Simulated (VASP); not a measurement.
Shape and ions are relaxed at each volume.

Data:

```yaml
crystal:
  lattice:
    - [1.80495, -3.12626, 0.00000]
    - [1.80495, 3.12626, 0.00000]
    - [0.00000, 0.00000, 5.43413]
  atoms:
    - { symbol: Mn, position: [0.00000, 0.00000, 0.50000], spin: 2.7 }
    - { symbol: Mn, position: [0.00000, 0.00000, 0.00000], spin: 2.7 }
    - { symbol: As, position: [0.33333, 0.66667, 0.25000], spin: -0.1 }
    - { symbol: As, position: [0.66667, 0.33333, 0.75000], spin: -0.1 }
```

Level of theory: optB86b-vdW, VASP's PBE PAW potentials (set 64) (plane waves; VASP 6.6.1). Run with 520 eV cut-off, 10×10×6 Γ-centred mesh, first-order Methfessel-Paxton smearing of 0.10 eV, potentials Mn_pv As.

**Question.** Give the energy at these volumes per atom, relative to the lowest: 14.53, 15.00, 15.46, 15.92, 16.39 Å³.

**Answer.** 13.2, 1.8, 0.0, 5.5, 17.2 meV/atom. A third-order Birch-Murnaghan fit gives B0 = 91.4 GPa and B0′ = 6.5.

The compound is MnAs in the NiAs type structure. It was relaxed first, which changed the volume by -10 %.
